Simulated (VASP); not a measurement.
Given:

```xyz
5
Lattice="3.9973 0.0000 0.0000 0.0000 3.9973 0.0000 0.0000 0.0000 4.2246" Properties=species:S:1:pos:R:3 pbc="T T T"
Ba     0.0000     0.0000     0.0456
Ti     1.9987     1.9987     2.2380
O      1.9987     1.9987     4.0535
O      0.0000     1.9987     2.0362
O      1.9987     0.0000     2.0362
```

All values below come from PBE GGA, VASP's PBE PAW potentials (set 64) (plane waves; VASP). Settings: 600 eV cut-off, 8×8×8 Γ-centred mesh, Gaussian smearing of 0.050 eV, potentials Ba_sv Ti_sv O.

Unless said otherwise, spin-orbit coupling is left out, though it shifts the bands of the heavy elements here.

Each row applies one change to this cell, which was relaxed at other settings and keeps the small stress of the first row; at a fixed cut-off the stress holds a Pulay part, so it need not integrate to ΔE exactly. Stress is in GPa, positive when the cell is compressed; gaps are those on the k-mesh, and 0.00 means metallic.

```json
[
 {"change": "none", "ΔE (meV/atom)": "0.0", "σxx": "-0.19", "σyy": "-0.19", "σzz": "-0.18", "largest shear component, with its sign (GPa)": "0.00", "largest force (eV/Å)": "0.006", "gap (eV)": "1.77"},
 {"change": "shear strain γ_xy = +0.5 % with the ions relaxed", "ΔE (meV/atom)": "0.1", "σxx": "-0.20", "σyy": "-0.20", "σzz": "-0.16", "largest shear component, with its sign (GPa)": "-0.58", "largest force (eV/Å)": "0.005", "gap (eV)": "1.77"},
 {"change": "shear strain γ_xy = -0.5 % with the ions relaxed", "ΔE (meV/atom)": "0.1", "σxx": "-0.20", "σyy": "-0.20", "σzz": "-0.16", "largest shear component, with its sign (GPa)": "0.58", "largest force (eV/Å)": "0.005", "gap (eV)": "1.77"},
 {"change": "shear strain γ_xy = +1.0 % with the ions relaxed", "ΔE (meV/atom)": "0.5", "σxx": "-0.19", "σyy": "-0.19", "σzz": "-0.16", "largest shear component, with its sign (GPa)": "-1.16", "largest force (eV/Å)": "0.005", "gap (eV)": "1.76"},
 {"change": "shear strain γ_xy = -1.0 % with the ions relaxed", "ΔE (meV/atom)": "0.5", "σxx": "-0.19", "σyy": "-0.19", "σzz": "-0.16", "largest shear component, with its sign (GPa)": "1.16", "largest force (eV/Å)": "0.005", "gap (eV)": "1.76"},
 {"change": "shear strain γ_xy = +1.5 % with the ions relaxed", "ΔE (meV/atom)": "1.1", "σxx": "-0.17", "σyy": "-0.17", "σzz": "-0.14", "largest shear component, with its sign (GPa)": "-1.75", "largest force (eV/Å)": "0.002", "gap (eV)": "1.76"},
 {"change": "shear strain γ_xy = -1.5 % with the ions relaxed", "ΔE (meV/atom)": "1.1", "σxx": "-0.17", "σyy": "-0.17", "σzz": "-0.14", "largest shear component, with its sign (GPa)": "1.75", "largest force (eV/Å)": "0.002", "gap (eV)": "1.76"},
 {"change": "shear strain γ_xy = +2.0 % with the ions relaxed", "ΔE (meV/atom)": "2.0", "σxx": "-0.15", "σyy": "-0.15", "σzz": "-0.12", "largest shear component, with its sign (GPa)": "-2.33", "largest force (eV/Å)": "0.002", "gap (eV)": "1.76"},
 {"change": "shear strain γ_xy = -2.0 % with the ions relaxed", "ΔE (meV/atom)": "2.0", "σxx": "-0.15", "σyy": "-0.15", "σzz": "-0.12", "largest shear component, with its sign (GPa)": "2.33", "largest force (eV/Å)": "0.002", "gap (eV)": "1.76"},
 {"change": "shear strain γ_xy = +2.5 % with the ions relaxed", "ΔE (meV/atom)": "3.1", "σxx": "-0.12", "σyy": "-0.12", "σzz": "-0.11", "largest shear component, with its sign (GPa)": "-2.91", "largest force (eV/Å)": "0.001", "gap (eV)": "1.75"},
 {"change": "shear strain γ_xy = -2.5 % with the ions relaxed", "ΔE (meV/atom)": "3.1", "σxx": "-0.12", "σyy": "-0.12", "σzz": "-0.11", "largest shear component, with its sign (GPa)": "2.91", "largest force (eV/Å)": "0.001", "gap (eV)": "1.75"},
 {"change": "shear strain γ_xy = +3.0 % with the ions relaxed", "ΔE (meV/atom)": "4.4", "σxx": "-0.09", "σyy": "-0.09", "σzz": "-0.09", "largest shear component, with its sign (GPa)": "-3.50", "largest force (eV/Å)": "0.001", "gap (eV)": "1.75"},
 {"change": "shear strain γ_xy = -3.0 % with the ions relaxed", "ΔE (meV/atom)": "4.4", "σxx": "-0.09", "σyy": "-0.09", "σzz": "-0.09", "largest shear component, with its sign (GPa)": "3.50", "largest force (eV/Å)": "0.001", "gap (eV)": "1.75"}
]
```

Failed runs are left out, and for metals the shear rows, which the mesh's noise covers.

The compound is BaTiO3 in the tetragonal perovskite structure.
